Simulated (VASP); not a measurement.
All values below come from PBE GGA, VASP's PBE PAW potentials (set 64) (plane waves; VASP).

A VASP calculation is set up with these files.

**INCAR**
```
SYSTEM = NaF
PREC = Accurate
ENCUT = 620
EDIFF = 1E-6
NELM = 100
ALGO = Normal
LREAL = .FALSE.
LASPH = .TRUE.
ISMEAR = 0
SIGMA = 0.05
GGA = PE
LWAVE = .FALSE.
LCHARG = .FALSE.
IBRION = 2
ISIF = 3
NSW = 40
EDIFFG = -0.02
PSTRESS = 200
```

**POSCAR**
```
NaF
1
    0.0000000000     2.1609546408     2.1609546408
    2.1609546408     0.0000000000     2.1609546408
    2.1609546408     2.1609546408    -0.0000000000
Na F
1 1
Direct
  0.0000000000   0.0000000000   0.0000000000
  0.5000000000   0.5000000000   0.5000000000
```

**KPOINTS**
```
Automatic mesh
0
Gamma
10 10 10
0 0 0
```

POTCAR, in this order: Na_pv F (PBE.64 set). Program: vasp_std.

**Question.** What does the run give for the energy per atom (σ→0) and band gap (on the k-mesh)?

**Answer.** 
- energy per atom (σ→0), without the pV term: -4.138 eV/atom
- band gap (on the k-mesh): 7.60 eV

**OSZICAR**
```
...
DAV:   6    -0.828360840218E+01    0.89597E+00   -0.34782E+00  1315   0.214E+01    0.170E+00
DAV:   7    -0.827436326923E+01    0.92451E-02   -0.32793E-02  1061   0.276E+00    0.104E+00
DAV:   8    -0.827459175769E+01   -0.22849E-03   -0.21576E-02  1046   0.332E+00    0.104E-01
DAV:   9    -0.827510582530E+01   -0.51407E-03   -0.27342E-03  1484   0.704E-01    0.545E-02
DAV:  10    -0.827511276845E+01   -0.69432E-05   -0.32206E-04  1049   0.293E-01    0.733E-03
DAV:  11    -0.827511247276E+01    0.29569E-06   -0.11482E-05  1145   0.456E-02    0.403E-03
DAV:  12    -0.827511253319E+01   -0.60428E-07   -0.25621E-06  1070   0.169E-02
   1 F= -.57557750E+01 E0= -.57557750E+01  d E =-.575577E+01
```

With PSTRESS set, F and E0 in the last line of OSZICAR are the enthalpy of the cell, which includes the pV term; the DAV lines give the energy without it.

The compound is NaF in the rock salt structure. It was relaxed first under an external pressure of 20 GPa.
